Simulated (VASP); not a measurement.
A convergence study with VASP on HfN (rock salt): one setting is varied, all else stays as given below, so the limit is that of these other settings. ε∞ is the independent-particle value.

```xyz
2
Lattice="0.0000 2.2600 2.2600 2.2600 0.0000 2.2600 2.2600 2.2600 0.0000" Properties=species:S:1:pos:R:3 pbc="T T T"
Hf     0.0000     0.0000     0.0000
N      2.2600     2.2600     2.2600
```

Calculation: LDA (Ceperley-Alder, Perdew-Zunger), VASP's LDA PAW potentials (set 64) (plane waves; VASP 6.6.1). The tightest run used: 700 eV cut-off, 12×12×12 Γ-centred mesh, first-order Methfessel-Paxton smearing of 0.10 eV, potentials Hf_pv N.

The settings run are NBANDS = 9; NBANDS = 10; NBANDS = 12; NBANDS = 16; NBANDS = 24; NBANDS = 40; NBANDS = 72; NBANDS = 136. From which on does the energy per atom stay within 0.001 eV/atom of the tightest run?

From NBANDS = 10 on: it is off by 0.0000 there and by no more than 0.001 in any finer run, while NBANDS = 9 is off by 0.0012.
```csv
setting,E (eV/atom),bands,difference judged (eV/atom)
NBANDS = 9,-11.9244,9,0.0012
NBANDS = 10,-11.9256,10,0.0000
NBANDS = 12,-11.9256,12,0.0000
NBANDS = 16,-11.9256,16,0.0000
NBANDS = 24,-11.9256,24,0.0000
NBANDS = 40,-11.9256,40,0.0000
NBANDS = 72,-11.9256,72,0.0000
NBANDS = 136,-11.9256,136,0.0000
```

VASP warned of too few bands at NBANDS = 9; NBANDS = 10.

Left out are rungs that failed or repeat a setting and relaxations that didn't move; long series are thinned to 24 rows.

The compound is HfN in the rock salt structure. The cell was not relaxed at this level. The electron count is odd and the run is not spin-polarised, which forces a metal.
